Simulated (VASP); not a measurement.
Computed with PBE GGA, VASP's PBE PAW potentials (set 64) (plane waves; VASP).

VASP ran on this input.

**INCAR**
```
! general
SYSTEM =Yb
PREC   =Accurate
ENCUT  =400
LREAL  =.FALSE.
LASPH  =.TRUE.

! electronic loop
EDIFF  =1E-6
NELM   =100
ALGO   =Normal
IMIX   =1
AMIX   =0.05
BMIX   =0.0001
LMAXMIX=6

! smearing
ISMEAR =1
SIGMA  =0.1

! functional
GGA    =PE

! ions
ISIF   =2

! output
LWAVE  =.FALSE.
LCHARG =.FALSE.
```

File POSCAR:
```
Yb
1
    0.0000000000     2.6856830000     2.7387560000
    2.7997700000     0.0000000000     2.7387560000
    2.7997700000     2.6856830000     0.0000000000
Yb
1
Direct
  0.0000000000   0.0000000000   0.0000000000
```

### KPOINTS
```
Automatic mesh
0
Gamma
10 10 10
0 0 0
```

POTCAR, in this order: Yb_2 (PBE.64 set). Program: vasp_std.

What VASP printed:

### OUTCAR
```
 ion  position               nearest neighbor table
   1  0.000  0.000  0.000-
  LATTYP: Found a face centered orthorhombic cell.
 ALAT       =     5.3713660000
 B/A-ratio  =     1.0197614536
 C/A-ratio  =     1.0424796970
 Subroutine PRICEL returns:
 Original cell was already a primitive cell.
 Subroutine GETGRP returns: Found  8 space group operations
The static configuration has the point symmetry D_2h.
The dynamic configuration has the point symmetry D_2h.
 Subroutine INISYM returns: Found  8 space group operations
 Subroutine IBZKPT returns following result:
 Found    171 irreducible k-points:

 Following reciprocal coordinates:
            Coordinates               Weight
  0.000000  0.000000  0.000000      1.000000
  0.100000  0.000000  0.000000      8.000000
  0.200000  0.000000  0.000000      8.000000
  0.300000 -0.000000  0.000000      8.000000
  0.400000  0.000000  0.000000      8.000000
  0.500000  0.000000  0.000000      4.000000
  0.100000  0.100000  0.000000      2.000000
  0.200000  0.100000  0.000000      8.000000
  0.300000  0.100000  0.000000      8.000000
  0.400000  0.100000  0.000000      8.000000
  0.500000  0.100000  0.000000      8.000000
 -0.400000  0.100000 -0.000000      8.000000
 -0.300000  0.100000 -0.000000      8.000000
 -0.200000  0.100000  0.000000      8.000000
 -0.100000  0.100000 -0.000000      4.000000
  0.200000  0.200000  0.000000      2.000000
  0.300000  0.200000  0.000000      8.000000
  0.400000  0.200000  0.000000      8.000000
  0.500000  0.200000  0.000000      8.000000
 -0.400000  0.200000 -0.000000      8.000000
 -0.300000  0.200000 -0.000000      8.000000
 -0.200000  0.200000 -0.000000      4.000000
  0.300000  0.300000  0.000000      2.000000
...
```

OSZICAR:
```
       N       E                     dE             d eps       ncg     rms          rms(c)
DAV:   1     0.188924317734E+01    0.18892E+01   -0.39069E+03  2944   0.709E+02
DAV:   2    -0.142565673423E+01   -0.33149E+01   -0.32754E+01  3384   0.426E+01
DAV:   3    -0.144830049785E+01   -0.22644E-01   -0.22493E-01  3872   0.398E+00
DAV:   4    -0.144836458173E+01   -0.64084E-04   -0.64059E-04  3896   0.158E-01
DAV:   5    -0.144836466409E+01   -0.82352E-07   -0.82286E-07  3760   0.442E-03    0.751E+00
DAV:   6    -0.144974254557E+01   -0.13779E-02   -0.20445E-05  3656   0.420E-02    0.713E+00
DAV:   7    -0.145095311904E+01   -0.12106E-02   -0.18771E-05  3552   0.411E-02    0.678E+00
DAV:   8    -0.145202235983E+01   -0.10692E-02   -0.16546E-05  3640   0.386E-02    0.644E+00
DAV:   9    -0.145297167442E+01   -0.94931E-03   -0.14705E-05  3528   0.365E-02    0.612E+00
DAV:  10    -0.145381844520E+01   -0.84677E-03   -0.13150E-05  3576   0.347E-02    0.581E+00
DAV:  11    -0.145457672056E+01   -0.75828E-03   -0.11739E-05  3552   0.329E-02    0.552E+00
DAV:  12    -0.145525791533E+01   -0.68119E-03   -0.10511E-05  3600   0.313E-02    0.524E+00
DAV:  13    -0.145587140707E+01   -0.61349E-03   -0.94094E-06  3552   0.297E-02    0.498E+00
DAV:  14    -0.145642500443E+01   -0.55360E-03   -0.84360E-06  3592   0.282E-02    0.473E+00
DAV:  15    -0.145692530112E+01   -0.50030E-03   -0.75623E-06  3512   0.268E-02    0.449E+00
DAV:  16    -0.145737794097E+01   -0.45264E-03   -0.67935E-06  3592   0.254E-02    0.427E+00
DAV:  17    -0.145778781098E+01   -0.40987E-03   -0.60930E-06  3520   0.241E-02    0.405E+00
DAV:  18    -0.145815918602E+01   -0.37138E-03   -0.54836E-06  3600   0.230E-02    0.385E+00
DAV:  19    -0.145849583762E+01   -0.33665E-03   -0.49262E-06  3512   0.218E-02    0.365E+00
DAV:  20    -0.145880111587E+01   -0.30528E-03   -0.44372E-06  3576   0.207E-02    0.347E+00
DAV:  21    -0.145907801160E+01   -0.27690E-03   -0.39919E-06  3544   0.197E-02    0.330E+00
DAV:  22    -0.145932920562E+01   -0.25119E-03   -0.35992E-06  3584   0.187E-02    0.313E+00
DAV:  23    -0.145955711073E+01   -0.22791E-03   -0.32413E-06  3528   0.178E-02    0.297E+00
DAV:  24    -0.145976390123E+01   -0.20679E-03   -0.29250E-06  3552   0.169E-02    0.283E+00
DAV:  25    -0.145995154154E+01   -0.18764E-03   -0.26373E-06  3536   0.161E-02    0.268E+00
DAV:  26    -0.146012180909E+01   -0.17027E-03   -0.23798E-06  3512   0.153E-02    0.255E+00
DAV:  27    -0.146027631290E+01   -0.15450E-03   -0.21489E-06  3480   0.145E-02    0.242E+00
DAV:  28    -0.146041651145E+01   -0.14020E-03   -0.19402E-06  3480   0.138E-02    0.230E+00
DAV:  29    -0.146054372716E+01   -0.12722E-03   -0.17518E-06  3392   0.131E-02    0.218E+00
DAV:  30    -0.146065915966E+01   -0.11543E-03   -0.15858E-06  3400   0.125E-02    0.208E+00
DAV:  31    -0.146076389697E+01   -0.10474E-03   -0.14311E-06  3256   0.119E-02    0.197E+00
DAV:  32    -0.146085892739E+01   -0.95030E-04   -0.12968E-06  3240   0.113E-02    0.187E+00
DAV:  33    -0.146094514774E+01   -0.86220E-04   -0.11715E-06  3160   0.108E-02    0.178E+00
DAV:  34    -0.146102337189E+01   -0.78224E-04   -0.10607E-06  3112   0.102E-02    0.169E+00
DAV:  35    -0.146109433850E+01   -0.70967E-04   -0.95667E-07  3000   0.974E-03    0.161E+00
DAV:  36    -0.146115871628E+01   -0.64378E-04   -0.84909E-07  2464   0.936E-03    0.152E+00
DAV:  37    -0.146121711619E+01   -0.58400E-04   -0.84492E-07  2472   0.966E-03    0.145E+00
DAV:  38    -0.146127009178E+01   -0.52976E-04   -0.72532E-07  2160   0.895E-03    0.138E+00
DAV:  39    -0.146131814535E+01   -0.48054E-04   -0.70744E-07  2176   0.904E-03    0.131E+00
DAV:  40    -0.146136173409E+01   -0.43589E-04   -0.60646E-07  2016   0.834E-03    0.124E+00
DAV:  41    -0.146140126991E+01   -0.39536E-04   -0.56725E-07  2024   0.809E-03    0.118E+00
DAV:  42    -0.146143712890E+01   -0.35859E-04   -0.49964E-07  1864   0.761E-03    0.112E+00
DAV:  43    -0.146146965128E+01   -0.32522E-04   -0.46686E-07  1864   0.739E-03    0.106E+00
DAV:  44    -0.146149914649E+01   -0.29495E-04   -0.41362E-07  1752   0.696E-03    0.101E+00
DAV:  45    -0.146152589563E+01   -0.26749E-04   -0.38205E-07  1776   0.671E-03    0.960E-01
DAV:  46    -0.146155015312E+01   -0.24257E-04   -0.34126E-07  1688   0.635E-03    0.912E-01
DAV:  47    -0.146157215014E+01   -0.21997E-04   -0.31505E-07  1568   0.615E-03    0.866E-01
DAV:  48    -0.146159209703E+01   -0.19947E-04   -0.27991E-07  1656   0.576E-03    0.823E-01
DAV:  49    -0.146161018342E+01   -0.18086E-04   -0.25878E-07  1552   0.557E-03    0.782E-01
DAV:  50    -0.146162658248E+01   -0.16399E-04   -0.23218E-07  1536   0.530E-03    0.742E-01
DAV:  51    -0.146164145128E+01   -0.14869E-04   -0.21351E-07  1576   0.508E-03    0.705E-01
DAV:  52    -0.146165493149E+01   -0.13480E-04   -0.18927E-07  1488   0.478E-03    0.670E-01
DAV:  53    -0.146166715265E+01   -0.12221E-04   -0.17681E-07  1440   0.465E-03    0.636E-01
DAV:  54    -0.146167823157E+01   -0.11079E-04   -0.15711E-07  1480   0.437E-03    0.605E-01
DAV:  55    -0.146168827460E+01   -0.10043E-04   -0.14466E-07  1408   0.421E-03    0.574E-01
DAV:  56    -0.146169737834E+01   -0.91037E-05   -0.12983E-07  1432   0.399E-03    0.545E-01
DAV:  57    -0.146170563031E+01   -0.82520E-05   -0.11959E-07  1424   0.384E-03    0.518E-01
DAV:  58    -0.146171310939E+01   -0.74791E-05   -0.10709E-07  1400   0.364E-03    0.492E-01
DAV:  59    -0.146171988767E+01   -0.67783E-05   -0.99255E-08  1480   0.351E-03    0.468E-01
DAV:  60    -0.146172603063E+01   -0.61430E-05   -0.88185E-08  1424   0.330E-03    0.444E-01
DAV:  61    -0.146173159763E+01   -0.55670E-05   -0.82311E-08  1400   0.321E-03    0.422E-01
DAV:  62    -0.146173664189E+01   -0.50443E-05   -0.72974E-08  1392   0.302E-03    0.401E-01
DAV:  63    -0.146174121286E+01   -0.45710E-05   -0.67656E-08  1384   0.292E-03    0.381E-01
DAV:  64    -0.146174535399E+01   -0.41411E-05   -0.60322E-08  1408   0.275E-03    0.362E-01
DAV:  65    -0.146174910588E+01   -0.37519E-05   -0.55883E-08  1368   0.265E-03    0.343E-01
DAV:  66    -0.146175250475E+01   -0.33989E-05   -0.49810E-08  1368   0.250E-03    0.326E-01
DAV:  67    -0.146175558360E+01   -0.30788E-05   -0.46272E-08  1392   0.242E-03    0.310E-01
DAV:  68    -0.146175837227E+01   -0.27887E-05   -0.41136E-08  1408   0.228E-03    0.294E-01
DAV:  69    -0.146176089793E+01   -0.25257E-05   -0.38125E-08  1384   0.220E-03    0.280E-01
DAV:  70    -0.146176318519E+01   -0.22873E-05   -0.34023E-08  1368   0.208E-03    0.266E-01
DAV:  71    -0.146176525636E+01   -0.20712E-05   -0.31472E-08  1368   0.200E-03    0.252E-01
DAV:  72    -0.146176713169E+01   -0.18753E-05   -0.28041E-08  1368   0.189E-03    0.240E-01
DAV:  73    -0.146176882951E+01   -0.16978E-05   -0.25982E-08  1368   0.182E-03    0.228E-01
DAV:  74    -0.146177036635E+01   -0.15368E-05   -0.23180E-08  1408   0.172E-03    0.216E-01
DAV:  75    -0.146177175763E+01   -0.13913E-05   -0.21404E-08  1368   0.165E-03    0.205E-01
DAV:  76    -0.146177301643E+01   -0.12588E-05   -0.19121E-08  1368   0.156E-03    0.195E-01
DAV:  77    -0.146177415578E+01   -0.11394E-05   -0.17666E-08  1368   0.150E-03    0.185E-01
DAV:  78    -0.146177518667E+01   -0.10309E-05   -0.15761E-08  1368   0.142E-03    0.176E-01
DAV:  79    -0.146177611917E+01   -0.93250E-06   -0.14574E-08  1368   0.136E-03
   1 F= -.14617761E+01 E0= -.14615312E+01  d E =-.734630E-03
```

### OUTCAR
```
------------------------ aborting loop because EDIFF is reached ----------------------------------------
  FORCE on cell =-STRESS in cart. coord.  units (eV):
  Direction    XX          YY          ZZ          XY          YZ          ZX
  --------------------------------------------------------------------------------------
  Total       -0.1488743     -0.0944789     -0.1106778      0.0000000      0.0000000      0.0000000
  in kB       -5.7912178     -3.6752341     -4.3053712      0.0000000      0.0000000      0.0000000
  external PRESSURE =      -4.5906077 kB  Pullay stress =       0.0000000 kB
  volume of cell :       41.19
      direct lattice vectors                 reciprocal lattice vectors
     0.000000000  2.685683000  2.738756000    -0.178586098  0.186172381  0.182564639
     2.799770000  0.000000000  2.738756000     0.178586098 -0.186172381  0.182564639
     2.799770000  2.685683000  0.000000000     0.178586098  0.186172381 -0.182564639
 POSITION                                       TOTAL-FORCE (eV/Angst)
 -----------------------------------------------------------------------------------
      0.00000      0.00000      0.00000         0.000000      0.000000      0.000000
 -----------------------------------------------------------------------------------
    total drift:                               -0.000000     -0.000000     -0.000000
  FREE ENERGIE OF THE ION-ELECTRON SYSTEM (eV)
  ---------------------------------------------------
  free  energy   TOTEN  =        -1.4617761192 eV

  energy  without entropy=       -1.4610414895  energy(sigma->0) =       -1.46153124
```
(Selected blocks of OUTCAR.)

The 4f electrons are frozen in the core of the lanthanide potential, so the 4f bands are missing. In divalent Yb this shell is full and carries no moment.

The crystal is fcc Yb metal with its cell strained to face-centred orthorhombic (Fmmm), one atom per primitive cell. The cell was not relaxed at this level. The run is one of a series of settings (AMIX = 0.05, BMIX = 0.0001, IMIX = 1 against the base run), some of them coarse on purpose.
